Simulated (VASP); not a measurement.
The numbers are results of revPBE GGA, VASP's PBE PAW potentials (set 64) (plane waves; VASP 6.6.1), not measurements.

Input for VASP

**POSCAR**
```
Cs
1
   -3.1845908316     3.1845908316     3.1845908316
    3.1845908316    -3.1845908316     3.1845908316
    3.1845908316     3.1845908316    -3.1845908316
Cs
1
Direct
  0.0000000000   0.0000000000   0.0000000000
```

### INCAR
```
SYSTEM  =  Cs
PREC  =  Accurate; ENCUT  =  520; LREAL  =  .FALSE.
LASPH  =  .TRUE.; ICHARG  =  11
EDIFF  =  1E-7; NELM  =  100; ALGO  =  Normal
LMAXMIX  =  4
ISMEAR  =  0; SIGMA  =  0.05
GGA  =  RE
LWAVE  =  .FALSE.; LCHARG  =  .FALSE.; LORBIT  =  11
```

KPOINTS:
```
k-points along high-symmetry lines
15
Line-mode
Reciprocal
  0.000000   0.000000   0.000000 ! GAMMA
  0.500000  -0.500000   0.500000 ! H

  0.500000  -0.500000   0.500000 ! H
 -0.000000   0.000000   0.500000 ! N

 -0.000000   0.000000   0.500000 ! N
  0.000000   0.000000   0.000000 ! GAMMA

  0.000000   0.000000   0.000000 ! GAMMA
  0.250000   0.250000   0.250000 ! P

  0.250000   0.250000   0.250000 ! P
  0.500000  -0.500000   0.500000 ! H

  0.250000   0.250000   0.250000 ! P
 -0.000000   0.000000   0.500000 ! N
```

POTCAR, in this order: Cs_sv (PBE.64 set). Program: vasp_std. Read from the step before: CHGCAR.

Output

**OSZICAR**
```
       N       E                     dE             d eps       ncg     rms          rms(c)
DAV:   1     0.560612734598E+02    0.56061E+02   -0.28186E+03  1440   0.756E+02
DAV:   2     0.405956065189E+01   -0.52002E+02   -0.51013E+02  2008   0.119E+02
DAV:   3    -0.825773575581E+00   -0.48853E+01   -0.48849E+01  1464   0.460E+01
DAV:   4    -0.893083971607E+00   -0.67310E-01   -0.67308E-01  2464   0.647E+00
DAV:   5    -0.893193469103E+00   -0.10950E-03   -0.10950E-03  1976   0.178E-01
DAV:   6    -0.893193592931E+00   -0.12383E-06   -0.12386E-06  2504   0.516E-03
DAV:   7    -0.893193592997E+00   -0.66166E-10   -0.59884E-10  2096   0.980E-05
   1 F= -.89319359E+00 E0= -.89279319E+00  d E =-.800799E-03
```

OUTCAR:
```
 val. band max:        0.4972882365   @ k =   0.1071  -0.1071   0.5000

 cond. band min:       0.5491719560   @ k =   0.0893   0.0893   0.4107



 k-point     1 :       0.0000    0.0000    0.0000
  band No.  band energies     occupation
      1     -23.6903      2.00000
      2     -10.4587      2.00000
      3     -10.4587      2.00000
      4     -10.4587      2.00000
      5      -1.2628      2.00000
      6       2.7423      0.00000
      7       2.7423      0.00000
      8       2.7423      0.00000

 k-point     2 :       0.0357   -0.0357    0.0357
  band No.  band energies     occupation
      1     -23.6902      2.00000
      2     -10.4603      2.00000
      3     -10.4595      2.00000
      4     -10.4595      2.00000
      5      -1.2376      2.00000
      6       2.7221      0.00000
      7       2.7221      0.00000
      8       2.7568      0.00000

 k-point     3 :       0.0714   -0.0714    0.0714
  band No.  band energies     occupation
      1     -23.6900      2.00000
      2     -10.4646      2.00000
      3     -10.4618      2.00000
      4     -10.4618      2.00000
      5      -1.1628      2.00000
      6       2.6690      0.00000
      7       2.6690      0.00000
      8       2.8000      0.00000

 k-point     4 :       0.1071   -0.1071    0.1071
  band No.  band energies     occupation
      1     -23.6895      2.00000
      2     -10.4712      2.00000
      3     -10.4654      2.00000
      4     -10.4654      2.00000
      5      -1.0401      2.00000
      6       2.6000      0.00000
      7       2.6000      0.00000
      8       2.8807      0.00000

 k-point     5 :       0.1429   -0.1429    0.1429
  band No.  band energies     occupation
      1     -23.6890      2.00000
      2     -10.4794      2.00000
      3     -10.4703      2.00000
      4     -10.4703      2.00000
      5      -0.8728      2.00000
      6       2.5329      0.00000
      7       2.5329      0.00000
      8       2.6317      0.00000
...
```

The density is held fixed in this step, so its total energy and stress have no physical meaning. Unless said otherwise, spin-orbit coupling is left out, though it shifts the bands of the heavy elements here.

The crystal is Cs in the bcc structure, a metal: band 5 crosses the Fermi level. The "val. band max" and "cond. band min" in the output are only the sampled levels just below and above it, not the edges of a gap. It was relaxed first, which changed the volume by +14 %.
